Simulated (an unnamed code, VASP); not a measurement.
# Cross-check of TeWSe (2H-WSeTe monolayer) between VASP and the unnamed code, part 2 of 2

Wanted: the spread between two codes on one cell, functional and k mesh. Of the first pair: The structure shown is the start of the unnamed-code relaxation below; VASP solves that cell, so the two are compared at the walk's first step.

VASP 6.6.1 and the unnamed code.

So far: Starting point; the unnamed code: relaxation, PBE with D3(BJ); VASP: single point, PBE with D3(BJ), start cell, pair 1.

### 3. VASP: single point, PBE with D3(BJ), start cell, pair 1 (continued)

Level of this step: PBE with D3(BJ), no spin polarisation; plane waves and PAW (Te, W, Se) (VASP).

Numbers of over 12 decimals in the logs are rounded to 6 here.

From OUTCAR (step 3):

```text
ion  position               nearest neighbor table
   1  0.333  0.667  0.450-   2 2.86   2 2.86   2 2.86
   2  0.000  0.000  0.503-   3 2.68   3 2.68   3 2.68   1 2.86   1 2.86   1 2.86
   3  0.333  0.667  0.550-   2 2.68   2 2.68   2 2.68

  LATTYP: Found a hexagonal cell.
 ALAT       =     3.4350000000
 C/A-ratio  =    11.2831286754

 Subroutine GETGRP returns: Found  6 space group operations
 (whereof  6 operations were pure point group operations)

The static configuration has the point symmetry C_3v.

 Found     19 irreducible k-points:

   k-points           NKPTS =     19   k-points in BZ     NKDIM =     19   number of bands    NBANDS=     15

   dimension x,y,z NGX =    28 NGY =   28 NGZ =  288
   dimension x,y,z NGXF=    56 NGYF=   56 NGZF=  576

   ENCUT  =  520.0 eV  38.22 Ry    6.18 a.u.   6.39  6.39 72.06*2*pi/ulx,y,z

   NELECT =      18.0000    total number of electrons

 k-points in reciprocal lattice and weights: Automatic mesh
   0.00000000  0.00000000  0.00000000       0.007
   0.08333333  0.00000000  0.00000000       0.042
   0.16666667  0.00000000  0.00000000       0.042
   0.25000000  0.00000000  0.00000000       0.042
   0.33333333  0.00000000  0.00000000       0.042
   0.41666667  0.00000000  0.00000000       0.042
   0.50000000  0.00000000  0.00000000       0.021
   0.08333333  0.08333333  0.00000000       0.042
   0.16666667  0.08333333  0.00000000       0.083
[...]
0.33333333  0.25000000  0.00000000       0.083
   0.33333333  0.33333333  0.00000000       0.014

 dipolmoment           0.000000      0.000000      0.041901 electrons x Angstroem

 average (electrostatic) potential at core
       1 -97.2273       2 -48.8510       3 -61.0434

 E-fermi :  -2.3826

 k-point     1 :       0.0000    0.0000    0.0000
  band No.  band energies     occupation
    ...
      5      -4.3646      2.00000
      6      -4.3646      2.00000
      7      -3.5217      2.00000
      8      -3.2596      2.00000
      9      -3.2596      2.00000
     10      -0.3528      0.00000
     11      -0.3528      0.00000
     12       0.4377      0.00000
     13       0.4377      0.00000
     14       0.6135      0.00000
    ...

 k-point     2 :       0.0833    0.0000    0.0000
  band No.  band energies     occupation
    ...
      5      -4.5963      2.00000
      6      -4.3156      2.00000
      7      -3.6079      2.00000
      8      -3.3695      2.00000
      9      -3.3376      2.00000
     10      -0.6723      0.00000
     11      -0.3536      0.00000
     12      -0.1494      0.00000
     13       0.3716      0.00000
     14       0.8647      0.00000
    ...

 k-point     3 :       0.1667    0.0000    0.0000
  band No.  band energies     occupation
    ...
      5      -5.1726      2.00000
      6      -4.2737      2.00000
      7      -4.0401      2.00000
      8      -3.5264      2.00000
      9      -3.5035      2.00000
     10      -1.2603      0.00000
     11      -0.6918      0.00000
     12      -0.5131      0.00000
     13       0.3658      0.00000
     14       1.2182      0.00000
    ...

 Edisp (eV)   -1.02400

  Total      -4.02710    -4.02710    -9.02281     0.00000     0.00000     0.00000
  in kB     -16.29154   -16.29154   -36.50163     0.00000     0.00000     0.00000
  external pressure =      -23.03 kB  Pullay stress =        0.00 kB

  energy-cutoff  :      520.00
  volume of cell :      396.04
      direct lattice vectors                 reciprocal lattice vectors
     3.435000000  0.000000000  0.000000000     0.291120815  0.168078696  0.000000000
    -1.717500000  2.974797000  0.000000000     0.000000000  0.336157392  0.000000000
     0.000000000  0.000000000 38.757547000     0.000000000  0.000000000  0.025801426

 POSITION                                       TOTAL-FORCE (eV/Angst)
 -----------------------------------------------------------------------------------
     -0.00000      1.98320     17.45000         0.000000      0.000000      2.259331
      0.00000      0.00000     19.50793         0.000000      0.000000      0.164145
     -0.00000      1.98320     21.30755        -0.000000     -0.000000     -2.423476
 -----------------------------------------------------------------------------------
    total drift:                                0.000000     -0.000000     -0.000254

  FREE ENERGIE OF THE ION-ELECTRON SYSTEM (eV)
  ---------------------------------------------------
  free  energy   TOTEN  =       -21.0683414273 eV

  energy  without entropy=      -21.0683383353  energy(sigma->0) =      -21.06833988

 vacuum level on the upper side and lower side of the slab         2.246         1.504

 total charge
# of ion       s       p       d       tot
------------------------------------------
    1        1.386   1.934   0.055   3.376
    2        0.468   0.457   3.910   4.835
    3        1.477   2.255   0.045   3.777
--------------------------------------------------
tot          3.332   4.646   4.010  11.987

[... 3 further parts left out ...]
```

This run has no spin polarisation, so a moment on W, if there is one, isn't seen.

### 4. Comparison

Known differences besides the potentials themselves: the unnamed code cuts the interaction across the vacuum, VASP repeats the sheet with a dipole correction (LDIPOL); the data sets hold 46 valence electrons in the unnamed code (on its PAW soft_1 files) and 18 in VASP; the cutoff is 420 eV in the unnamed code and 520 eV in VASP. Total energies have different zeros and are not compared.

Forces (eV/Å; atoms numbered as in POSCAR):

```csv
atom,"unnamed code x, y, z","VASP x, y, z"
Te1,"0.000, 0.000, 2.186","0.000, 0.000, 2.259"
W2,"0.000, 0.000, 0.167","0.000, 0.000, 0.164"
Se3,"0.000, 0.000, -2.353","0.000, 0.000, -2.423"
```

The forces differ by 34 meV/Å r.m.s., which is 3.1 % of the r.m.s. force of 1.106 eV/Å (both taken over all components). Where the cell holds vacuum, a pressure given here is an average over it and none of the material.

### 5. The unnamed code: relaxation, PBE with D3(BJ)

This run makes the geometry at which the two programs are then compared.

The structure compared here is the end of the unnamed-code relaxation.

This is the run of step 2 again, met here at its other cell.

### 6. VASP: single point, PBE with D3(BJ), relaxed cell, pair 2

The same cell, functional, mesh and smearing now go to VASP, with its own data sets.

File INCAR:

```
SYSTEM = TeWSe
PREC = Accurate
ENCUT = 520
EDIFF = 1E-06
NELM = 120
ISMEAR = -1
SIGMA = 0.05
LREAL = .FALSE.
ALGO = Normal
GGA = PE
IVDW = 12
NBANDS = 15
LASPH = .TRUE.
LORBIT = 11
LWAVE = .FALSE.
LCHARG = .FALSE.
ISIF = 2
LDIPOL = .TRUE.
IDIPOL = 3
DIPOL = 0.5 0.5 0.501
LVHAR = .TRUE.
GGA_COMPAT = .FALSE.
EFERMI = MIDGAP
NELMDL = -8
```

File POSCAR:

```
TeWSe
1.0
    3.3957513461      0.0000000000      0.0000000000
   -1.6978756731      2.9408069307      0.0000000000
    0.0000000000      0.0000000000     38.7575467564
Te W Se
1 1 1
Direct
    0.3333333333      0.6666666667      0.4547185318
    0.0000000000      0.0000000000      0.5032571161
    0.3333333333      0.6666666667      0.5453568594
```

File KPOINTS:

```
Automatic mesh
0
Gamma
12 12 1
0 0 0
```

Potentials, in the order of the species: Te, W and Se (PBE family, release 64).

Command:

```console
> mpirun -np 1 vasp_std
```

The program printed:

```text
[... set-up lines as in an earlier step ...]
 entering main loop
       N       E                     dE             d eps       ncg     rms          rms(c)
DAV:   1     0.134315163044E+03    0.13432E+03   -0.50801E+03   570   0.803E+02
DAV:   2    -0.399083312978E+01   -0.13831E+03   -0.12597E+03  1032   0.132E+02
DAV:   3    -0.209490558409E+02   -0.16958E+02   -0.16785E+02   815   0.634E+01
DAV:   4    -0.213821980081E+02   -0.43314E+00   -0.42977E+00   761   0.132E+01
[...]
DAV:  26    -0.204807016514E+02   -0.30118E-05   -0.61944E-08   439   0.952E-04    0.166E-04
DAV:  27    -0.204807026576E+02   -0.10062E-05   -0.21975E-08   481   0.572E-04    0.585E-04
DAV:  28    -0.204807028701E+02   -0.21252E-06   -0.23099E-09   551   0.209E-04
   1 F= -.21571373E+02 E0= -.21571373E+02  d E =-.526318E-07
```

Hardware: 1 MPI rank of Intel Xeon Platinum 8375C at 2.90GHz (Ice Lake), shared host.

From OUTCAR (step 6):

```text
 Edisp (eV)   -1.09067

  Total      -0.19346    -0.19346    -0.22532     0.00000    -0.00000    -0.00000
  in kB      -0.80083    -0.80083    -0.93272     0.00000    -0.00000    -0.00000
  external pressure =       -0.84 kB  Pullay stress =        0.00 kB

 POSITION                                       TOTAL-FORCE (eV/Angst)
 -----------------------------------------------------------------------------------
     -0.00000      1.96054     17.62377        -0.000000      0.000000      0.069355
      0.00000      0.00000     19.50501        -0.000000      0.000000     -0.018565
     -0.00000      1.96054     21.13669         0.000000     -0.000000     -0.050790
 -----------------------------------------------------------------------------------
    total drift:                                0.000000     -0.000000     -0.000387

  FREE ENERGIE OF THE ION-ELECTRON SYSTEM (eV)
  ---------------------------------------------------
  free  energy   TOTEN  =       -21.5713726508 eV

  energy  without entropy=      -21.5713725982  energy(sigma->0) =      -21.57137262

[... 1 part as in an earlier step ...]

[... 2 further parts left out ...]
[key lines of the parts left out:]
E-fermi :  -2.2771
```

### 7. Differences

What differs besides the data sets and the points named for the pairs above, as far as they apply: the data sets hold 46 valence electrons in the unnamed code (on its PAW soft_1 files) and 18 in VASP. Total energies have different zeros and are not compared.

Compared:

```csv
quantity,unnamed code,VASP,difference
gap on the k mesh (eV),1.481,1.472,+0.009
```

Forces (eV/Å; atoms numbered as in POSCAR):

```csv
atom,"unnamed code x, y, z","VASP x, y, z"
Te1,"0.000, 0.000, -0.003","0.000, 0.000, 0.069"
W2,"0.000, 0.000, 0.003","0.000, 0.000, -0.019"
Se3,"0.000, 0.000, -0.001","0.000, 0.000, -0.051"
```

The forces differ by 30 meV/Å r.m.s., where the r.m.s. force is 0.001 eV/Å in the unnamed code and 0.029 eV/Å in VASP: the atoms lie near their places of rest in the unnamed code, so a percentage would say little (all taken over all components). A gap on the mesh is an upper bound, since the band edges may lie between its points; neither run holds spin-orbit coupling, which can move the band edges of a compound of W. Where the cell holds vacuum, a pressure given here is an average over it and none of the material.

### 8. Summary of results

```json
{
 "r.m.s. force difference (single point, PBE with D3(BJ), start cell, pair 1)": "3.1 % of the r.m.s. force",
 "r.m.s. force difference (single point, PBE with D3(BJ), relaxed cell, pair 2)": "30 meV/Å"
}
```

What this shows: The r.m.s. force difference is 30 meV/Å (single point, PBE with D3(BJ), relaxed cell, pair 2), beyond the 12 meV/Å picked in this series as the mark of a large difference. The data sets hold unlike numbers of valence electrons (46 in the unnamed code and 18 in VASP), so part of the differences may come from the potentials. What causes the difference of the single point, PBE with D3(BJ), start cell, pair 1 pair stays open here. What causes the difference of the single point, PBE with D3(BJ), relaxed cell, pair 2 pair stays open here. Such differences can come from data sets, numerical settings and the points named under the comparisons, not from the functional's error against experiment.

[Lines on the potential files, build, host, timing and source positions are cut from VASP's logs without a mark.]

[Logs are printed without paths, hosts, clocks, repeated set-up lines and the standing remarks that a program may print on its own settings, such as how far it seeks lower states.]

[Hosts, paths, dates, database ids (printed as entryN), source tags and the programs' standing remarks are cut or masked in the printed files.]

[VASP runs that did not converge can be left out without a line of their own.]
